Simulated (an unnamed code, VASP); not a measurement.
# Cross-check of Ta (Ta wire along [111], 7 atoms a period) between VASP and the unnamed code, part 2 of 2

Aim: how closely do two programs agree when they are given the same cell, functional and k mesh? Of the first pair: The structure shown is the start of the unnamed-code relaxation below; VASP solves that cell, so the two are compared at the walk's first step.

VASP 6.6.1 and the unnamed code.

So far: Set-up; the unnamed code: relaxation, PBE; VASP: single point, PBE, start cell, pair 1.

## Step 3: VASP: single point, PBE, start cell, pair 1 (continued)

Level of this step: PBE; plane waves and PAW (Ta_pv) (VASP).

Numbers of over 12 decimals in the logs are rounded to 6 here.

From OUTCAR (step 3):

```text
ion  position               nearest neighbor table
   1  0.500  0.500  0.000-   3 2.88   7 2.88   4 2.88   5 2.88   6 2.88   2 2.88   3 3.32   7 3.32
                             4 3.32   5 3.32   6 3.32   2 3.32
   2  0.296  0.389  0.333-   6 2.88   5 2.88   1 2.88   6 3.32   5 3.32   1 3.32
   3  0.500  0.722  0.333-   1 2.88   7 2.88   5 2.88   7 3.32   1 3.32   5 3.32
   4  0.704  0.389  0.333-   6 2.88   1 2.88   7 2.88   6 3.32   7 3.32   1 3.32
   5  0.296  0.611  0.667-   1 2.88   3 2.88   2 2.88   3 3.32   2 3.32   1 3.32
   6  0.500  0.278  0.667-   4 2.88   1 2.88   2 2.88   4 3.32   2 3.32   1 3.32
   7  0.704  0.611  0.667-   1 2.88   3 2.88   4 2.88   3 3.32   1 3.32   4 3.32

  LATTYP: Found a simple orthorhombic cell.
 ALAT       =     2.8752040000
 B/A-ratio  =     3.9979771870
 C/A-ratio  =     4.2508288108

 Subroutine GETGRP returns: Found  4 space group operations
 (whereof  1 operations were pure point group operations)

The static configuration has the point symmetry C_1 .
 The point group associated with its full space group is C_2h.

 Found     15 irreducible k-points:

   k-points           NKPTS =     15   k-points in BZ     NKDIM =     15   number of bands    NBANDS=     47

   dimension x,y,z NGX =    80 NGY =   80 NGZ =   20
   dimension x,y,z NGXF=   160 NGYF=  160 NGZF=   40

   ENCUT  =  400.0 eV  29.40 Ry    5.42 a.u.  18.75 19.93  4.69*2*pi/ulx,y,z

   NELECT =      77.0000    total number of electrons

 k-points in reciprocal lattice and weights: Automatic mesh
   0.00000000  0.00000000  0.00000000       0.036
   0.00000000  0.00000000  0.03571429       0.071
   0.00000000  0.00000000  0.07142857       0.071
   0.00000000  0.00000000  0.10714286       0.071
   0.00000000  0.00000000  0.14285714       0.071
   0.00000000  0.00000000  0.17857143       0.071
   0.00000000  0.00000000  0.21428571       0.071
   0.00000000  0.00000000  0.25000000       0.071
   0.00000000  0.00000000  0.28571429       0.071
[...]
0.00000000  0.00000000  0.46428571       0.071
   0.00000000  0.00000000  0.50000000       0.036

 average (electrostatic) potential at core
       1 -43.0133       2 -43.4406       3 -43.4375       4 -43.4407       5 -43.4406
       6 -43.4375       7 -43.4407

 E-fermi :  -0.5211

 k-point     1 :       0.0000    0.0000    0.0000
  band No.  band energies     occupation
    ...
     35      -1.3770      2.00000
     36      -1.3688      2.00000
     37      -1.2427      2.00000
     38      -1.0671      1.99996
     39      -0.8834      1.99858
     40      -0.3929      0.14301
     41      -0.2590      0.01052
     42      -0.2121      0.00413
     43      -0.1690      0.00175
     44       0.0064      0.00005
    ...

 k-point     2 :       0.0000    0.0000    0.0357
  band No.  band energies     occupation
    ...
     35      -1.4003      2.00000
     36      -1.3744      2.00000
     37      -1.2024      2.00000
     38      -1.0488      1.99995
     39      -0.8496      1.99720
     40      -0.4006      0.16466
     41      -0.2541      0.00954
     42      -0.2255      0.00540
     43      -0.1884      0.00257
     44      -0.0012      0.00006
    ...

 k-point     3 :       0.0000    0.0000    0.0714
  band No.  band energies     occupation
    ...
     35      -1.4407      2.00000
     36      -1.3921      2.00000
     37      -1.1108      1.99998
     38      -0.9939      1.99984
     39      -0.7507      1.97993
     40      -0.4162      0.21860
     41      -0.2876      0.01857
     42      -0.2443      0.00785
     43      -0.2201      0.00484
     44      -0.0272      0.00010
    ...

  Total      -14.3416824    -14.3951256    -18.3336489      0.0000000      0.0079349      0.0000000
  in kB      -56.8840835    -57.0960578    -72.7176061      0.0000000      0.0314727      0.0000000
  external PRESSURE =     -62.2325824 kB  Pullay stress =       0.0000000 kB

  energy-cutoff  :      400.00
  volume of cell :      403.94
      direct lattice vectors                 reciprocal lattice vectors
    11.495000000  0.000000000  0.000000000     0.086994345  0.000000000  0.000000000
     0.000000000 12.222000000  0.000000000     0.000000000  0.081819669  0.000000000
     0.000000000  0.000000000  2.875204000     0.000000000  0.000000000  0.347801408

 POSITION                                       TOTAL-FORCE (eV/Angst)
 -----------------------------------------------------------------------------------
      5.74760      6.11077      0.00000         0.000000      0.000000      0.000000
      3.40000      4.75538      0.95840         1.477362      0.860674     -0.242907
      5.74760      8.82154      0.95840         0.000000     -1.741073     -0.239101
      8.09519      4.75538      0.95840        -1.477362      0.860674     -0.242907
      3.40000      7.46615      1.91680         1.477362     -0.860674      0.242907
      5.74760      3.40000      1.91680         0.000000      1.741073      0.239101
      8.09519      7.46615      1.91680        -1.477362     -0.860674      0.242907
 -----------------------------------------------------------------------------------
    total drift:                               -0.000858     -0.000272     -0.000000

  FREE ENERGIE OF THE ION-ELECTRON SYSTEM (eV)
  ---------------------------------------------------
  free  energy   TOTEN  =       -70.8139165880 eV

  energy  without entropy=      -70.6963609545  energy(sigma->0) =      -70.75513877

 total charge
# of ion       s       p       d       tot
------------------------------------------
    1        0.358   6.171   2.329   8.858
    2        0.382   6.051   2.329   8.761
    3        0.381   6.052   2.327   8.760
    4        0.382   6.051   2.329   8.761
    5        0.382   6.051   2.329   8.761
    6        0.381   6.052   2.327   8.760
    7        0.382   6.051   2.329   8.761
--------------------------------------------------
tot          2.647  42.477  16.300  61.423

[... 3 further parts left out ...]
```

This run has no spin polarisation. Its electron count is odd, so without a moment it is a metal by construction.

## Step 4: Differences

Known differences besides the potentials themselves: the data sets hold 91 valence electrons in the unnamed code (on its PAW soft_1 files) and 77 in VASP; the cutoff is 420 eV in the unnamed code and 400 eV in VASP. Total energies have different zeros and are not compared.

Forces (eV/Å; atoms numbered as in POSCAR):

| atom | unnamed code x, y, z | VASP x, y, z |
| --- | --- | --- |
| Ta1 | 0.000, 0.000, 0.000 | 0.000, 0.000, 0.000 |
| Ta2 | 1.476, 0.860, -0.248 | 1.477, 0.861, -0.243 |
| Ta3 | 0.000, -1.739, -0.244 | 0.000, -1.741, -0.239 |
| Ta4 | -1.476, 0.860, -0.248 | -1.477, 0.861, -0.243 |
| Ta5 | 1.476, -0.860, 0.248 | 1.477, -0.861, 0.243 |
| Ta6 | 0.000, 1.739, 0.244 | 0.000, 1.741, 0.239 |
| Ta7 | -1.476, -0.860, 0.248 | -1.477, -0.861, 0.243 |

The forces differ by 2.9 meV/Å r.m.s., which is 0.3 % of the r.m.s. force of 0.929 eV/Å (both taken over all components).

## Step 5: unnamed code: relaxation, PBE

This run makes the geometry at which the two programs are then compared. The cell compared in this pair holds 386.88 Å³, against 403.94 Å³ for the pair before.

The structure compared here is the end of the unnamed-code relaxation.

This is the run of step 2 again, met here at its other cell.

## Step 6: VASP: single point, PBE, cell relaxed in part, pair 2

The same cell, functional, mesh and smearing now go to VASP, with its own data sets.

Input file INCAR:

```
SYSTEM = Ta
PREC = Accurate
ENCUT = 500
EDIFF = 1E-06
NELM = 120
ISMEAR = -1
SIGMA = 0.05
LREAL = .FALSE.
ALGO = Normal
GGA = PE
NBANDS = 47
LASPH = .TRUE.
LORBIT = 11
LWAVE = .FALSE.
LCHARG = .FALSE.
ISIF = 2
GGA_COMPAT = .FALSE.
KPAR = 2
```

Input file POSCAR:

```
Ta
1.0
   11.4950000000      0.0000000000      0.0000000000
    0.0000000000     12.2220000000      0.0000000000
    0.0000000000      0.0000000000      2.7537733996
Ta
7
Direct
    0.5000082220      0.4999810710      0.0000000000
    0.3053307952      0.3944687022      0.3060496376
    0.5000082220      0.7107412389      0.3057697422
    0.6946856488      0.3944687022      0.3060496376
    0.3053307952      0.6054934398      0.6939503624
    0.5000082220      0.2892209031      0.6942302578
    0.6946856488      0.6054934398      0.6939503624
```

Input file KPOINTS:

```
Automatic mesh
0
Gamma
1 1 28
0 0 0
```

PAW data sets: Ta_pv (PBE family, release 64).

Launch:

```bash
$ mpirun -np 2 vasp_std
```

Log:

```text
[... set-up lines as in an earlier step ...]
 entering main loop
       N       E                     dE             d eps       ncg     rms          rms(c)
DAV:   1     0.598581747773E+03    0.59858E+03   -0.41612E+04  1810   0.135E+03
DAV:   2    -0.461185867583E+02   -0.64470E+03   -0.62997E+03  1672   0.356E+02
DAV:   3    -0.792222676016E+02   -0.33104E+02   -0.31125E+02  1759   0.662E+01
DAV:   4    -0.812588974216E+02   -0.20366E+01   -0.19490E+01  1956   0.126E+01
[...]
DAV:  18    -0.720130580719E+02   -0.59104E-04   -0.45781E-05  1780   0.339E-02    0.467E-03
DAV:  19    -0.720130611285E+02   -0.30566E-05   -0.52130E-06  1461   0.986E-03    0.267E-03
DAV:  20    -0.720130618691E+02   -0.74063E-06   -0.13175E-06  1156   0.406E-03
   1 F= -.72013062E+02 E0= -.71963710E+02  d E =-.987035E-01
```

From OUTCAR (step 6):

```text
  Total       -0.1920096     -0.0246962      0.0302122      0.0000000     -0.0509754      0.0000000
  in kB       -0.7951594     -0.1022732      0.1251160      0.0000000     -0.2111018      0.0000000
  external PRESSURE =      -0.2574389 kB  Pullay stress =       0.0000000 kB

 POSITION                                       TOTAL-FORCE (eV/Angst)
 -----------------------------------------------------------------------------------
      5.74759      6.11077      0.00000         0.000000      0.000000      0.000000
      3.50978      4.82120      0.84279        -0.019087     -0.009783      0.012841
      5.74759      8.68668      0.84202         0.000000      0.027443      0.005629
      7.98541      4.82120      0.84279         0.019087     -0.009783      0.012841
      3.50978      7.40034      1.91098        -0.019087      0.009783     -0.012841
      5.74759      3.53486      1.91175         0.000000     -0.027443     -0.005629
      7.98541      7.40034      1.91098         0.019087      0.009783     -0.012841
 -----------------------------------------------------------------------------------
    total drift:                                0.000001      0.000001     -0.000000

  FREE ENERGIE OF THE ION-ELECTRON SYSTEM (eV)
  ---------------------------------------------------
  free  energy   TOTEN  =       -72.0130618691 eV

  energy  without entropy=      -71.9143583787  energy(sigma->0) =      -71.96371012

[... 1 part as in an earlier step ...]

[... 2 further parts left out ...]
[key lines of the parts left out:]
E-fermi :  -0.4012
```

## Step 7: Differences

What differs besides the data sets and the points named for the pairs above, as far as they apply: the data sets hold 91 valence electrons in the unnamed code (on its PAW soft_1 files) and 77 in VASP; the cutoff is 420 eV in the unnamed code and 500 eV in VASP; the unnamed code's pressure holds a Pulay correction, VASP's none. Total energies have different zeros and are not compared.

Both answers:

| quantity | unnamed code | VASP | difference |
| --- | --- | --- | --- |
| pressure (GPa) | -0.05 | -0.03 | -0.03 |

The largest component of a force difference here is 11 meV/Å.

## Step 8: What came out

* r.m.s. force difference (single point, PBE, start cell, pair 1): 0.31 % of the r.m.s. force
* difference in pressure (single point, PBE, cell relaxed in part, pair 2): -0.026 GPa
* r.m.s. force difference (single point, PBE, cell relaxed in part, pair 2): 6.0 meV/Å

**Reading.** The r.m.s. force difference is 6.0 meV/Å (single point, PBE, cell relaxed in part, pair 2), within the 12 meV/Å picked in this series as the mark of a large difference. The data sets hold unlike numbers of valence electrons (91 in the unnamed code and 77 in VASP), so part of the differences may come from the potentials. Such differences can come from data sets, numerical settings and the points named under the comparisons, not from the functional's error against experiment.

[Lines on the potential files, build, host, timing and source positions are cut from VASP's logs without a mark.]

[Logs are printed without paths, hosts, clocks, repeated set-up lines and the standing remarks that a program may print on its own settings, such as how far it seeks lower states.]

[Hosts, paths, dates, database ids (printed as entryN), source tags and the programs' standing remarks are cut or masked in the printed files.]

[VASP runs that did not converge can be left out without a line of their own.]
